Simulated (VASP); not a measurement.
Computed with PBEsol GGA, VASP's PBE PAW potentials (set 64) (plane waves; VASP).

The input files of a VASP run:

**KPOINTS**
```
Automatic mesh
0
Gamma
14 14 14
0 0 0
```

POSCAR:
```
HfC
1
    0.0000000000     2.2290460715     2.2290460715
    2.2290460715     0.0000000000     2.2290460715
    2.2290460715     2.2290460715    -0.0000000000
Hf C
1 1
Direct
  1.0000000000   0.0000000000   1.0000000000
  0.5000000000   0.5000000000   0.5000000000
```

INCAR:
```
! general
SYSTEM   =  HfC
PREC     =  Accurate
ENCUT    =  620
LREAL    =  .False.
LASPH    =  .True.

! electronic loop
EDIFF    =  1E-6
NELM     =  100
ALGO     =  Normal
LMAXMIX  =  6

! smearing
ISMEAR   =  1
SIGMA    =  0.1

! functional
GGA      =  PS

! ions
IBRION   =  2
NSW      =  40
ISIF     =  3
EDIFFG   =  -0.02
PSTRESS  =  300

! output
LWAVE    =  .False.
LCHARG   =  .False.
```

POTCAR, in this order: Hf_pv C (PBE.64 set). Program: vasp_std.

Unless said otherwise, spin-orbit coupling is left out, though it shifts the bands of the heavy elements here.

Question: Predict the energy per atom (σ→0), band gap (on the k-mesh).

Answer: 
```json
{
  "energy per atom (σ→0)": "-11.000 eV/atom",
  "band gap (on the k-mesh)": "none (metal, semimetal or under 0.01 eV)"
}
```

File OSZICAR:
```
...
DAV:   7    -0.220106567520E+02    0.47248E-01   -0.41791E-01  2594   0.543E+00    0.235E+01
DAV:   8    -0.220025343584E+02    0.81224E-02   -0.19503E-02  2566   0.143E+00    0.329E+00
DAV:   9    -0.220005910136E+02    0.19433E-02   -0.10456E-02  2588   0.619E-01    0.166E+00
DAV:  10    -0.220004011246E+02    0.18989E-03   -0.86722E-04  2647   0.248E-01    0.343E-02
DAV:  11    -0.220003996165E+02    0.15081E-05   -0.38622E-05  2686   0.607E-02    0.544E-02
DAV:  12    -0.220003977306E+02    0.18860E-05   -0.29183E-06  2405   0.164E-02    0.222E-02
DAV:  13    -0.220003976281E+02    0.10250E-06   -0.13449E-07  1276   0.387E-03
   1 F= -.17852789E+02 E0= -.17852734E+02  d E =-.178528E+02
```

The compound is HfC in the rock salt structure. It was relaxed first under an external pressure of 30 GPa. With PSTRESS set, F and E0 in the last line of OSZICAR include the pressure-volume term, so they are enthalpies; the energy asked for leaves this term out.
